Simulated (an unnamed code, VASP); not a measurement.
# MoIF (1T MoFI monolayer): VASP beside the unnamed code, part 2 of 2

Aim: how closely do two programs agree when they are given the same cell, functional and k mesh? Of the first pair: The structure shown is the start of the unnamed-code relaxation below; VASP solves that cell, so the two are compared at the walk's first step.

VASP 6.6.1 and the unnamed code.

So far: The structure; the unnamed code: relaxation, PBE, DFT+U.

## Step 3: VASP: single point, PBE, DFT+U, start cell, pair 1

Level of this step: PBE, DFT+U (Mo d 1 eV), spin-polarised from a ferromagnetic start; plane waves and PAW (Mo_sv, F, I) (VASP).

The same cell, functional, mesh and smearing now go to VASP, with its own data sets.

Lines of VASP's logs that name or quote its potential files are left out.

The input, INCAR:

```
SYSTEM = MoIF
PREC = Accurate
ENCUT = 520
EDIFF = 1E-06
NELM = 200
ISMEAR = -1
SIGMA = 0.05
LREAL = .FALSE.
ALGO = Normal
GGA = PE
NBANDS = 22
ISPIN = 2
MAGMOM = 1.38 0.04 -0.01
LDAU = .TRUE.
LDAUTYPE = 2
LDAUL = 2 -1 -1
LDAUU = 1 0 0
LDAUJ = 0 0 0
LDAUPRINT = 1
LASPH = .TRUE.
LMAXMIX = 4
LORBIT = 11
LWAVE = .FALSE.
LCHARG = .FALSE.
ISIF = 2
GGA_COMPAT = .FALSE.
```

The input, POSCAR:

```
MoIF
1.0
    3.4574400000      0.0000000000      0.0000000000
   -1.7287200000      2.9942310000      0.0000000000
    0.0000000000      0.0000000000     15.9600000000
Mo F I
1 1 1
Direct
    0.0000000000      0.0000000000      0.5244282581
    0.3333333333      0.6666666667      0.5804700501
    0.6666666667      0.3333333333      0.3951016917
```

The input, KPOINTS:

```
Automatic mesh
0
Gamma
6 6 1
0 0 0
```

PAW data sets: Mo_sv, F and I (PBE family, release 64).

The run is started by

```
> mpirun -np 1 vasp_std
```

Numbers of over 12 decimals in the logs are rounded to 6 here.

Output:

```text
[banner, memory and clock lines left out]
running    1 mpi-ranks, on    1 nodes
 distrk:  each k-point on    1 cores,    1 groups
 distr:  one band on    1 cores,    1 groups

 POSCAR found type information on POSCAR MoF I
 POSCAR found :  3 types and       3 ions
 LDA part: xc-table for (Slater+PW92), standard interpolation
 POSCAR, INCAR and KPOINTS ok, starting setup
 FFT: planning ... GRIDC
 FFT: planning ... GRID_SOFT
 FFT: planning ... GRID
 WAVECAR not read
 entering main loop
       N       E                     dE             d eps       ncg     rms          rms(c)
DAV:   1     0.203271928221E+03    0.20327E+03   -0.14088E+04   736   0.101E+03
DAV:   2    -0.985333310470E+00   -0.20426E+03   -0.19721E+03   786   0.257E+02
DAV:   3    -0.143188405447E+02   -0.13334E+02   -0.12987E+02   760   0.629E+01
DAV:   4    -0.145519618244E+02   -0.23312E+00   -0.23255E+00   840   0.807E+00
DAV:   5    -0.145556677273E+02   -0.37059E-02   -0.37043E-02   840   0.825E-01    0.145E+01
DAV:   6    -0.140214011676E+02    0.53427E+00   -0.58470E+00   682   0.162E+01    0.832E+00
DAV:   7    -0.139588332787E+02    0.62568E-01   -0.92822E-01   682   0.595E+00    0.511E+00
DAV:   8    -0.137742295601E+02    0.18460E+00   -0.23247E-01   634   0.247E+00    0.205E+00
DAV:   9    -0.138218748930E+02   -0.47645E-01   -0.46260E-02   730   0.111E+00    0.497E-01
DAV:  10    -0.139202143458E+02   -0.98339E-01   -0.31213E-02   674   0.765E-01    0.273E-01
DAV:  11    -0.139768520961E+02   -0.56638E-01   -0.95238E-03   728   0.362E-01    0.182E-01
DAV:  12    -0.140348203615E+02   -0.57968E-01   -0.89763E-03   732   0.318E-01    0.978E-02
DAV:  13    -0.140571583472E+02   -0.22338E-01   -0.56166E-03   786   0.200E-01    0.512E-02
DAV:  14    -0.140576662459E+02   -0.50790E-03   -0.29584E-04   742   0.666E-02    0.274E-02
[...]
DAV:  19    -0.140578906030E+02   -0.73614E-04   -0.53265E-06   650   0.743E-03    0.289E-03
DAV:  20    -0.140579567097E+02   -0.66107E-04   -0.18936E-06   606   0.421E-03    0.171E-03
DAV:  21    -0.140579915358E+02   -0.34826E-04   -0.20221E-06   576   0.383E-03    0.684E-04
DAV:  22    -0.140579954795E+02   -0.39437E-05   -0.10129E-07   568   0.129E-03    0.312E-04
DAV:  23    -0.140579983266E+02   -0.28471E-05   -0.52211E-08   546   0.712E-04    0.178E-04
DAV:  24    -0.140580019162E+02   -0.35896E-05   -0.11989E-07   558   0.740E-04    0.104E-04
DAV:  25    -0.140580032637E+02   -0.13476E-05   -0.42900E-08   548   0.414E-04    0.547E-05
DAV:  26    -0.140580039686E+02   -0.70490E-06   -0.20954E-08   528   0.267E-04
   1 F= -.14058004E+02 E0= -.14057502E+02  d E =-.100455E-02  mag=     2.0000
```

From OUTCAR (step 3):

```text
ion  position               nearest neighbor table
   1  0.000  0.000  0.524-   2 2.19   2 2.19   2 2.19   3 2.87   3 2.87   3 2.87
   2  0.333  0.667  0.580-   1 2.19   1 2.19   1 2.19
   3  0.667  0.333  0.395-   1 2.87   1 2.87   1 2.87

  LATTYP: Found a hexagonal cell.
 ALAT       =     3.4574400000
 C/A-ratio  =     4.6161321672

 Subroutine GETGRP returns: Found  6 space group operations
 (whereof  6 operations were pure point group operations)

The static configuration has the point symmetry C_3v.

 Found      7 irreducible k-points:

   k-points           NKPTS =      7   k-points in BZ     NKDIM =      7   number of bands    NBANDS=     22

   dimension x,y,z NGX =    28 NGY =   28 NGZ =  120
   dimension x,y,z NGXF=    56 NGYF=   56 NGZF=  240

   ENCUT  =  520.0 eV  38.22 Ry    6.18 a.u.   6.43  6.43 29.68*2*pi/ulx,y,z

   NELECT =      28.0000    total number of electrons

 k-points in reciprocal lattice and weights: Automatic mesh
   0.00000000  0.00000000  0.00000000       0.028
   0.16666667 -0.00000000  0.00000000       0.167
   0.33333333  0.00000000  0.00000000       0.167
   0.50000000  0.00000000  0.00000000       0.083
   0.16666667  0.16666667  0.00000000       0.167
   0.33333333  0.16666667  0.00000000       0.333
   0.33333333  0.33333333  0.00000000       0.056

atom =   1  type =  1  l = 2

 onsite density matrix

spin component  1

  0.5435 -0.0000  0.0000  0.3038  0.0000
 -0.0000  0.4779  0.0000  0.0000  0.3038
  0.0000  0.0000  0.8088  0.0000  0.0000
  0.3038  0.0000  0.0000  0.4779 -0.0000
  0.0000  0.3038  0.0000 -0.0000  0.5435

spin component  2

  0.2594 -0.0000  0.0000  0.0475 -0.0000
 -0.0000  0.1913  0.0000 -0.0000  0.0475
  0.0000  0.0000  0.1870 -0.0000  0.0000
  0.0475 -0.0000 -0.0000  0.1913 -0.0000
 -0.0000  0.0475  0.0000 -0.0000  0.2594

 occupancies and eigenvectors

  o =  0.1669  v =  0.0000  0.0000  0.0000  0.0000  0.0000  0.4573 -0.0000 -0.0000 -0.8893  0.0000      0.0000  0.0000  0.0000  0.0000  0.0000  0.0000  0.0000  0.0000  0.0000  0.0000
  o =  0.1669  v =  0.0000  0.0000  0.0000  0.0000  0.0000 -0.0000 -0.8893 -0.0000  0.0000  0.4573      0.0000  0.0000  0.0000  0.0000  0.0000  0.0000  0.0000  0.0000  0.0000  0.0000
  o =  0.1870  v =  0.0000  0.0000  0.0000  0.0000  0.0000 -0.0000  0.0000 -1.0000  0.0000  0.0000      0.0000  0.0000  0.0000  0.0000  0.0000  0.0000  0.0000  0.0000  0.0000  0.0000
  o =  0.2051  v =  0.6681  0.0000 -0.0000 -0.7441 -0.0000  0.0000  0.0000  0.0000  0.0000  0.0000      0.0000  0.0000  0.0000  0.0000  0.0000  0.0000  0.0000  0.0000  0.0000  0.0000
  o =  0.2051  v =  0.0000 -0.7441 -0.0000 -0.0000  0.6681  0.0000  0.0000  0.0000  0.0000  0.0000      0.0000  0.0000  0.0000  0.0000  0.0000  0.0000  0.0000  0.0000  0.0000  0.0000
  o =  0.2838  v =  0.0000  0.0000  0.0000  0.0000  0.0000 -0.8893 -0.0000 -0.0000 -0.4573 -0.0000      0.0000  0.0000  0.0000  0.0000  0.0000  0.0000  0.0000  0.0000  0.0000  0.0000
  o =  0.2838  v =  0.0000  0.0000  0.0000  0.0000  0.0000  0.0000 -0.4573 -0.0000  0.0000 -0.8893      0.0000  0.0000  0.0000  0.0000  0.0000  0.0000  0.0000  0.0000  0.0000  0.0000
  o =  0.8088  v =  0.0000  0.0000 -1.0000  0.0000  0.0000  0.0000  0.0000  0.0000  0.0000  0.0000      0.0000  0.0000  0.0000  0.0000  0.0000  0.0000  0.0000  0.0000  0.0000  0.0000
  o =  0.8163  v = -0.7441  0.0000 -0.0000 -0.6681 -0.0000  0.0000  0.0000  0.0000  0.0000  0.0000      0.0000  0.0000  0.0000  0.0000  0.0000  0.0000  0.0000  0.0000  0.0000  0.0000
  o =  0.8163  v =  0.0000  0.6681  0.0000 -0.0000  0.7441  0.0000  0.0000  0.0000  0.0000  0.0000      0.0000  0.0000  0.0000  0.0000  0.0000  0.0000  0.0000  0.0000  0.0000  0.0000

 average (electrostatic) potential at core
       1 -81.6206       2 -81.5651       3 -96.6859

 E-fermi :   0.8119

 spin component 1
 k-point     1 :       0.0000    0.0000    0.0000
  band No.  band energies     occupation
    ...
     11      -0.9808      1.00000
     12      -0.9808      1.00000
     13      -0.9551      1.00000
     14      -0.7481      1.00000
     15      -0.7481      1.00000
     16       1.4447      0.00000
     17       2.2793      0.00000
     18       2.2793      0.00000
     19       3.5827      0.00000
     20       4.1035      0.00000
    ...

 k-point     2 :       0.1667   -0.0000    0.0000
  band No.  band energies     occupation
    ...
     11      -2.7419      1.00000
     12      -1.6225      1.00000
     13      -1.1405      1.00000
     14      -0.3659      1.00000
     15      -0.2341      1.00000
     16       1.4280      0.00000
     17       2.1629      0.00000
     18       2.2684      0.00000
     19       4.1184      0.00000
     20       4.5666      0.00000
    ...

 k-point     3 :       0.3333    0.0000    0.0000
  band No.  band energies     occupation
    ...
     11      -4.0525      1.00000
     12      -2.1748      1.00000
     13      -1.4284      1.00000
     14      -0.3971      1.00000
     15       0.0986      1.00000
     16       1.5459      0.00000
     17       2.0902      0.00000
     18       3.5502      0.00000
     19       5.1514      0.00000
     20       5.4101      0.00000
    ...

 k-point     4 :       0.5000    0.0000    0.0000
  band No.  band energies     occupation
    ...
     11      -3.9545      1.00000
     12      -2.3748      1.00000
     13      -1.4981      1.00000
     14      -0.3602      1.00000
     15       0.2557      0.99999
     16       1.9435      0.00000
     17       2.0538      0.00000
     18       3.7166      0.00000
     19       4.9041      0.00000
     20       6.2794      0.00000
    ...

 k-point     5 :       0.1667    0.1667    0.0000
  band No.  band energies     occupation
    ...
     11      -4.0445      1.00000
     12      -2.7008      1.00000
     13      -1.1461      1.00000
     14      -0.3267      1.00000
     15      -0.0737      1.00000
     16       1.4986      0.00000
     17       1.7988      0.00000
     18       3.2613      0.00000
     19       5.0234      0.00000
     20       5.3982      0.00000
    ...

 k-point     6 :       0.3333    0.1667    0.0000
  band No.  band energies     occupation
    ...
     11      -3.9217      1.00000
     12      -3.5325      1.00000
     13      -1.1858      1.00000
     14      -0.3503      1.00000
     15      -0.0106      1.00000
     16       1.4912      0.00000
     17       2.1414      0.00000
     18       4.3358      0.00000
     19       5.6001      0.00000
     20       6.7386      0.00000
    ...

  Total        2.1300632      2.1300634     -0.1893665      0.0000000      0.0000000     -0.0000000
  in kB       20.6552395     20.6552413     -1.8362887      0.0000000      0.0000000     -0.0000000
  external PRESSURE =      13.1580641 kB  Pullay stress =       0.0000000 kB

  energy-cutoff  :      520.00
  volume of cell :      165.22
      direct lattice vectors                 reciprocal lattice vectors
     3.457440000  0.000000000  0.000000000     0.289231339  0.166987784  0.000000000
    -1.728720000  2.994231000  0.000000000     0.000000000  0.333975568  0.000000000
     0.000000000  0.000000000 15.960000000     0.000000000  0.000000000  0.062656642

 POSITION                                       TOTAL-FORCE (eV/Angst)
 -----------------------------------------------------------------------------------
      0.00000      0.00000      8.36987         0.000000     -0.000000     -2.097954
     -0.00000      1.99615      9.26430        -0.000000      0.000000      1.417655
      1.72872      0.99808      6.30582         0.000000     -0.000000      0.680299
 -----------------------------------------------------------------------------------
    total drift:                                0.000001     -0.000005      0.001734

  FREE ENERGIE OF THE ION-ELECTRON SYSTEM (eV)
  ---------------------------------------------------
  free  energy   TOTEN  =       -14.0580039686 eV

  energy  without entropy=      -14.0569994156  energy(sigma->0) =      -14.05750169

 total charge
# of ion       s       p       d       tot
------------------------------------------
    1        2.163   6.075   3.899  12.137
    2        1.734   4.349   0.000   6.083
    3        1.518   2.758   0.060   4.336
--------------------------------------------------
tot          5.416  13.182   3.959  22.556

 magnetization (x)
# of ion       s       p       d       tot
------------------------------------------
    1        0.011   0.010   1.752   1.773
    2       -0.001   0.028   0.000   0.027
    3        0.003   0.024   0.003   0.029
--------------------------------------------------
tot          0.013   0.063   1.755   1.830

[... 6 further parts left out ...]
```

## Step 4: Comparison

Known differences besides the potentials themselves: VASP starts from the moments at which the unnamed code ended; U acts on the PAW sphere in VASP and on atomic orbitals in the unnamed code, so only states and trends compare; the data sets hold 38 valence electrons in the unnamed code (on its default PAW (the set named soft_2) files) and 28 in VASP; the cutoff is 420 eV in the unnamed code and 520 eV in VASP. Total energies have different zeros and are not compared.

Forces (eV/Å; atoms numbered as in POSCAR):

| atom | unnamed code x, y, z | VASP x, y, z |
| --- | --- | --- |
| Mo1 | 0.000, 0.000, -2.077 | 0.000, 0.000, -2.098 |
| F2 | 0.000, 0.000, 1.343 | 0.000, 0.000, 1.418 |
| I3 | 0.000, 0.000, 0.734 | 0.000, 0.000, 0.680 |

The forces differ by 31 meV/Å r.m.s., which is 3.6 % of the r.m.s. force of 0.874 eV/Å (both taken over all components). Moments aren't recorded for both runs of this pair, so they may hold unlike magnetic states. Where the cell holds vacuum, a pressure given here is an average over it and none of the material.

## Step 5: Other set-ups

Further runs change the set-up of one program: the unnamed code's method, potentials or start, or VASP's data sets, cutoff or form of LDA. The table gives that difference for each run.

| run | r.m.s. force difference (meV/Å) |
| --- | --- |
| as above | 31 |
| VASP with the data sets Mo, F and I_sv_GW | 26 |

## Step 6: unnamed code: relaxation, PBE, DFT+U

This run makes the geometry at which the two programs are then compared.

The structure compared here is the end of the unnamed-code relaxation.

This is the run of step 2 again, met here at its other cell.

## Step 7: VASP: single point, PBE, DFT+U, cell relaxed in part, pair 2

The same cell, functional, mesh and smearing now go to VASP, with its own data sets.

INCAR, as its differences from that of step 3:

```diff
@@ -2,3 +2,3 @@
 PREC = Accurate
-ENCUT = 520
+ENCUT = 600
 EDIFF = 1E-06
```

The input, POSCAR:

```
MoIF
1.0
    3.6703864282      0.0000000000      0.0000000000
   -1.8351932141      3.1786478885      0.0000000000
    0.0000000000      0.0000000000     15.9600000000
Mo F I
1 1 1
Direct
    0.0000000000      0.0000000000      0.5142930823
    0.3333333333      0.6666666667      0.5786032893
    0.6666666667      0.3333333333      0.4071036284
```

KPOINTS is that of step 3.

The run is started by

```
> mpirun -np 1 vasp_std
```

Output:

```text
[... set-up lines as in an earlier step ...]
 entering main loop
       N       E                     dE             d eps       ncg     rms          rms(c)
DAV:   1     0.217450614719E+03    0.21745E+03   -0.14917E+04   752   0.112E+03
DAV:   2     0.169597762761E+01   -0.21575E+03   -0.20577E+03   784   0.257E+02
DAV:   3    -0.147451333705E+02   -0.16441E+02   -0.15884E+02   764   0.672E+01
DAV:   4    -0.150856627630E+02   -0.34053E+00   -0.33975E+00   818   0.954E+00
[...]
DAV:  23    -0.143534011253E+02   -0.20000E-05   -0.53873E-08   524   0.114E-03    0.399E-04
DAV:  24    -0.143534030759E+02   -0.19505E-05   -0.84289E-08   546   0.135E-03    0.235E-04
DAV:  25    -0.143534033506E+02   -0.27477E-06   -0.10898E-08   508   0.760E-04
   1 F= -.14353403E+02 E0= -.14350637E+02  d E =-.553199E-02  mag=     2.0072
```

From OUTCAR (step 7):

```text
  Total       -0.0311537     -0.0311537      0.0847840     -0.0000000      0.0000000     -0.0000000
  in kB       -0.2680603     -0.2680603      0.7295203     -0.0000000      0.0000000     -0.0000000
  external PRESSURE =       0.0644665 kB  Pullay stress =       0.0000000 kB

 POSITION                                       TOTAL-FORCE (eV/Angst)
 -----------------------------------------------------------------------------------
      0.00000      0.00000      8.20812        -0.000000      0.000000     -0.014150
     -0.00000      2.11910      9.23451         0.000000     -0.000000      0.066207
      1.83519      1.05955      6.49737        -0.000000      0.000000     -0.052056
 -----------------------------------------------------------------------------------
    total drift:                                0.000000     -0.000000      0.000735

  FREE ENERGIE OF THE ION-ELECTRON SYSTEM (eV)
  ---------------------------------------------------
  free  energy   TOTEN  =       -14.3534033506 eV

  energy  without entropy=      -14.3478713566  energy(sigma->0) =      -14.35063735

 magnetization (x)
# of ion       s       p       d       tot
------------------------------------------
    1        0.015   0.012   1.795   1.822
    2        0.001   0.033   0.000   0.034
    3       -0.002  -0.017  -0.001  -0.020
--------------------------------------------------
tot          0.014   0.028   1.793   1.835

[... 1 part as in an earlier step ...]

[... 2 further parts left out ...]
[key lines of the parts left out:]
E-fermi :   0.2545
```

## Step 8: Side by side

What differs besides the data sets and the points named for the pairs above, as far as they apply: the data sets hold 38 valence electrons in the unnamed code (on its default PAW (the set named soft_2) files) and 28 in VASP; the cutoff is 420 eV in the unnamed code and 600 eV in VASP; the unnamed code's pressure holds a Pulay correction, VASP's none; site moments are counted in spheres of each program's own size. Total energies have different zeros and are not compared.

Both answers:

| quantity | unnamed code | VASP | difference |
| --- | --- | --- | --- |
| pressure (GPa) | 0.01 | 0.01 | +0.01 |
| total moment (μB) | 2.00 | 2.01 | 0.00 |
| moment on Mo1 (μB) | 1.38 | 1.82 | -0.44 |

Forces (eV/Å; atoms numbered as in POSCAR):

| atom | unnamed code x, y, z | VASP x, y, z |
| --- | --- | --- |
| Mo1 | 0.000, 0.000, -0.001 | 0.000, 0.000, -0.014 |
| F2 | 0.000, 0.000, -0.001 | 0.000, 0.000, 0.066 |
| I3 | 0.000, 0.000, 0.002 | 0.000, 0.000, -0.052 |

The forces differ by 29 meV/Å r.m.s., where the r.m.s. force is 0.001 eV/Å in the unnamed code and 0.028 eV/Å in VASP: the atoms lie near their places of rest in the unnamed code, so a percentage would say little (all taken over all components). Where the cell holds vacuum, a pressure given here is an average over it and none of the material.

## Step 9: Summary of results

```
r.m.s. force difference (single point, PBE, DFT+U, start cell, pair 1)              : 3.6 % of the r.m.s. force
difference in total moment (single point, PBE, DFT+U, cell relaxed in part, pair 2) : -0.0039 μB
r.m.s. force difference (single point, PBE, DFT+U, cell relaxed in part, pair 2)    : 29 meV/Å
```

**Reading.** The r.m.s. force difference is 29 meV/Å (single point, PBE, DFT+U, cell relaxed in part, pair 2). The data sets hold unlike numbers of valence electrons (38 in the unnamed code and 28 in VASP), so part of the differences may come from the potentials. For single point, PBE, DFT+U, start cell, pair 1, no further run moves any of the tabulated differences by more than a quarter of its size. By the marks of this series, far apart in the single point, PBE, DFT+U, cell relaxed in part, pair 2 pair: the r.m.s. force difference, 29 meV/Å. What causes the difference of the single point, PBE, DFT+U, cell relaxed in part, pair 2 pair stays open here. How closely two codes agree says nothing of how well the functional describes the real material.

[Lines on the potential files, build, host, timing and source positions are cut from VASP's logs without a mark.]

[Logs are printed without paths, hosts, clocks, repeated set-up lines and the standing remarks that a program may print on its own settings, such as how far it seeks lower states.]

[Hosts, paths, dates, database ids (printed as entryN), source tags and the programs' standing remarks are cut or masked in the printed files.]

[VASP runs that did not converge can be left out without a line of their own.]
